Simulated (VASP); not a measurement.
# AlCl: bond curve in the RPA

AlCl, molecule in box, 2 atoms in the cell. PBE, RPA total energies; PAW potentials Al_GW, Cl_GW (PBE set).

## Input

INCAR.step1:
```
SYSTEM = AlCl
  ISMEAR = 0
  SIGMA = 0.01
  EDIFF = 1E-8
  PREC = Accurate
  LASPH = .TRUE.
  LREAL = .FALSE.
  LCHARG = .FALSE.
  ENCUT = 300
  GGA = PE
  LWAVE = .TRUE.
  ALGO = Normal
```

INCAR.step2, as INCAR.step1 but for:
```
- LWAVE = .TRUE.
- ALGO = Normal
+ ALGO = Eigenval
+ NELM = 1
+ LWAVE = .FALSE.
+ PRECFOCK = Fast
+ LHFCALC = .TRUE.
+ AEXX = 1.0
+ ALDAC = 0.0
+ AGGAC = 0.0
+ HFRCUT = -1
```

INCAR.step3, as INCAR.step2 but for:
```
- ALGO = Eigenval
- NELM = 1
- LHFCALC = .TRUE.
- AEXX = 1.0
- ALDAC = 0.0
- AGGAC = 0.0
- HFRCUT = -1
+ ALGO = ACFDT
+ NOMEGA = 8
```

KPOINTS:
```
k-points
0
Gamma
  1 1 1
```

POSCAR.step1:
```
AlCl
1.0
    6.0000000000      0.0000000000      0.0000000000
    0.0000000000      6.0000000000      0.0000000000
    0.0000000000      0.0000000000      6.4000000000
Al Cl
1 1
Direct
    0.5000000000      0.5000000000      0.3435703125
    0.5000000000      0.5000000000      0.6564296875
```

POSCAR.step4:
```
AlCl
1.0
    6.0000000000      0.0000000000      0.0000000000
    0.0000000000      6.0000000000      0.0000000000
    0.0000000000      0.0000000000      6.4000000000
Al Cl
1 1
Direct
    0.5000000000      0.5000000000      0.3335859375
    0.5000000000      0.5000000000      0.6664140625
```

POSCAR.step7:
```
AlCl
1.0
    6.0000000000      0.0000000000      0.0000000000
    0.0000000000      6.0000000000      0.0000000000
    0.0000000000      0.0000000000      6.4000000000
Al Cl
1 1
Direct
    0.5000000000      0.5000000000      0.3252656250
    0.5000000000      0.5000000000      0.6747343750
```

POSCAR.step10:
```
AlCl
1.0
    6.0000000000      0.0000000000      0.0000000000
    0.0000000000      6.0000000000      0.0000000000
    0.0000000000      0.0000000000      6.4000000000
Al Cl
1 1
Direct
    0.5000000000      0.5000000000      0.3136171875
    0.5000000000      0.5000000000      0.6863828125
```

POSCAR.step13:
```
AlCl
1.0
    6.0000000000      0.0000000000      0.0000000000
    0.0000000000      6.0000000000      0.0000000000
    0.0000000000      0.0000000000      6.4000000000
Al Cl
1 1
Direct
    0.5000000000      0.5000000000      0.2836640625
    0.5000000000      0.5000000000      0.7163359375
```

Commands (each step's output is kept before the next begins):
```
cat potpaw_PBE.64/Al_GW/POTCAR potpaw_PBE.64/Cl_GW/POTCAR > POTCAR
cp INCAR.step1 INCAR
cp POSCAR.step1 POSCAR
mpirun -np 8 vasp_gam > vasp.out
cp INCAR.step2 INCAR
mpirun -np 8 vasp_gam > vasp.out
rm WAVECAR CHG
cp INCAR.step3 INCAR
mpirun -np 8 vasp_gam > vasp.out
rm WAVECAR CHG
cp INCAR.step1 INCAR
cp POSCAR.step4 POSCAR
mpirun -np 8 vasp_gam > vasp.out
cp INCAR.step2 INCAR
mpirun -np 8 vasp_gam > vasp.out
rm WAVECAR CHG
cp INCAR.step3 INCAR
mpirun -np 8 vasp_gam > vasp.out
rm WAVECAR CHG
cp INCAR.step1 INCAR
cp POSCAR.step7 POSCAR
mpirun -np 8 vasp_gam > vasp.out
cp INCAR.step2 INCAR
mpirun -np 8 vasp_gam > vasp.out
rm WAVECAR CHG
cp INCAR.step3 INCAR
mpirun -np 8 vasp_gam > vasp.out
rm WAVECAR CHG
cp INCAR.step1 INCAR
cp POSCAR.step10 POSCAR
mpirun -np 8 vasp_gam > vasp.out
cp INCAR.step2 INCAR
mpirun -np 8 vasp_gam > vasp.out
rm WAVECAR CHG
cp INCAR.step3 INCAR
mpirun -np 8 vasp_gam > vasp.out
rm WAVECAR CHG
cp INCAR.step1 INCAR
cp POSCAR.step13 POSCAR
mpirun -np 8 vasp_gam > vasp.out
cp INCAR.step2 INCAR
mpirun -np 8 vasp_gam > vasp.out
rm WAVECAR CHG
cp INCAR.step3 INCAR
mpirun -np 8 vasp_gam > vasp.out
```

## Result

- RPA: depth below the longest distance (meV/atom): 283
- PBE: depth below the longest distance (meV/atom): 272
- Exact exchange without correlation: depth below the longest distance (meV/atom): 289

Energy from the last point (meV/atom) against distance:

| A, bond length | PBE | Exact exchange, no correlation | RPA |
|---|---|---|---|
| 2.002 | -158.8 | -193.9 | -181.7 |
| 2.13 | -261.2 | -283.6 | -276.6 |
| 2.237 | -267.5 | -280.1 | -276.3 |
| 2.386 | -214 | -217 | -215.8 |
| 2.769 | 0 | 0 | 0 |

Distance at the minimum: RPA 2.18 Å, PBE 2.20 Å.

Limits: The box is 6 Å wide, so the molecule feels its copies and the curve isn't quite that of a free one.

VASP 6.6.1 took 75 s on 8 cores (Intel Xeon Platinum 8488C (Sapphire Rapids)), a shared host.
